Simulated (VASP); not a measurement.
These are optB88-vdW, VASP's PBE PAW potentials (set 64) (plane waves; VASP) values and carry that method's errors.

VASP input:

File POSCAR:
```
Cr
1.0
  2.8451768376   0.0000000000   0.0000000000
  0.0000000000   2.8451768376   0.0000000000
  0.0000000000   0.0000000000   2.8451768376
Cr
2
Cart
  0.0000000000   0.0000000000   0.0000000000
  1.4225884188   1.4225884188   1.4225884188
```

### INCAR
```
SYSTEM = Cr
PREC = Accurate; ENCUT = 520; LREAL = F
LASPH = T; ICHARG = 11
EDIFF = 1E-7; NELM = 100; ALGO = Normal
LMAXMIX = 4
ISMEAR = 0; SIGMA = 0.05
GGA = BO; LUSE_VDW = T; AGGAC = 0.0
PARAM1 = 0.1833333333; PARAM2 = 0.22
MAGMOM = 0.7 -0.7
ISPIN = 2
LWAVE = F; LCHARG = F; LORBIT = 11
```

**KPOINTS**
```
k-points along high-symmetry lines
15
Line-mode
Reciprocal
  0.000000   0.000000   0.000000 ! GAMMA
  0.000000   0.500000   0.000000 ! X

  0.000000   0.500000   0.000000 ! X
  0.500000   0.500000   0.000000 ! M

  0.500000   0.500000   0.000000 ! M
  0.000000   0.000000   0.000000 ! GAMMA

  0.000000   0.000000   0.000000 ! GAMMA
  0.500000   0.500000   0.500000 ! R

  0.500000   0.500000   0.500000 ! R
  0.000000   0.500000   0.000000 ! X

  0.500000   0.500000   0.500000 ! R
  0.500000   0.500000   0.000000 ! M
```

POTCAR, in this order: Cr_pv (PBE.64 set). Program: vasp_std. Read from the step before: CHGCAR.

The resulting files:

OSZICAR:
```
       N       E                     dE             d eps       ncg     rms          rms(c)
DAV:   1     0.234201842820E+03    0.23420E+03   -0.14819E+04  5768   0.188E+03
DAV:   2    -0.559056741620E+01   -0.23979E+03   -0.23775E+03  6296   0.496E+02
DAV:   3    -0.129099504055E+02   -0.73194E+01   -0.72529E+01  7440   0.994E+01
DAV:   4    -0.130284591064E+02   -0.11851E+00   -0.11849E+00  7392   0.118E+01
DAV:   5    -0.130313003510E+02   -0.28412E-02   -0.28412E-02  8056   0.138E+00
DAV:   6    -0.130313824601E+02   -0.82109E-04   -0.82109E-04  7712   0.167E-01
DAV:   7    -0.130313834288E+02   -0.96871E-06   -0.96877E-06  7008   0.156E-02
DAV:   8    -0.130313834492E+02   -0.20365E-07   -0.20833E-07  4432   0.186E-03
   1 F= -.13031383E+02 E0= -.13030539E+02  d E =-.168893E-02  mag=    -0.0000
```

**OUTCAR**
```



 magnetization (x)

# of ion       s       p       d       tot
------------------------------------------
    1        0.005   0.010   0.628   0.643
    2       -0.005  -0.010  -0.628  -0.643
--------------------------------------------------
tot          0.000   0.000   0.000   0.000
```
(Selected blocks of OUTCAR.)

### OUTCAR
```
 val. band max:       10.9185211988   @ k =   0.0000   0.2857   0.0000

 cond. band min:      10.9600849633   @ k =   0.0714   0.5000   0.0714



 spin component 1

 k-point     1 :       0.0000    0.0000    0.0000
  band No.  band energies     occupation
      1     -32.5449      1.00000
      2     -32.5449      1.00000
      3     -32.5449      1.00000
      4     -31.5628      1.00000
      5     -31.5628      1.00000
      6     -31.5628      1.00000
      7       3.1253      1.00000
      8       6.6068      1.00000
      9       6.6068      1.00000
     10       9.9148      1.00000
     11       9.9148      1.00000
     12       9.9148      1.00000
     13      12.0733      0.00000
     14      12.0733      0.00000
     15      13.3719      0.00000
     16      13.3719      0.00000

 k-point     2 :       0.0000    0.0357    0.0000
  band No.  band energies     occupation
      1     -32.5457      1.00000
      2     -32.5434      1.00000
      3     -32.5434      1.00000
      4     -31.5664      1.00000
      5     -31.5640      1.00000
      6     -31.5640      1.00000
      7       3.1536      1.00000
      8       6.6213      1.00000
      9       6.6234      1.00000
     10       9.9132      1.00000
     11       9.9132      1.00000
     12       9.9241      1.00000
     13      12.0535      0.00000
     14      12.0808      0.00000
     15      13.3345      0.00000
     16      13.3345      0.00000

 k-point     3 :       0.0000    0.0714    0.0000
  band No.  band energies     occupation
      1     -32.5482      1.00000
      2     -32.5392      1.00000
      3     -32.5392      1.00000
      4     -31.5770      1.00000
      5     -31.5675      1.00000
      6     -31.5675      1.00000
      7       3.2384      1.00000
      8       6.6645      1.00000
      9       6.6722      1.00000
     10       9.9087      1.00000
     11       9.9088      1.00000
     12       9.9517      1.00000
...
```

The density is held fixed in this step, so its total energy and stress have no physical meaning. The site moments and the fillings come from the k-points on the path alone, not from an even mesh over the zone, so the moments aren't those of the self-consistent crystal. Cr is a metal here: the "val. band max" and "cond. band min" lines only sort the levels sampled along the path by their filling, and the space between them is no band gap.

The compound is Cr in the bcc, AFM order structure. It was relaxed first.
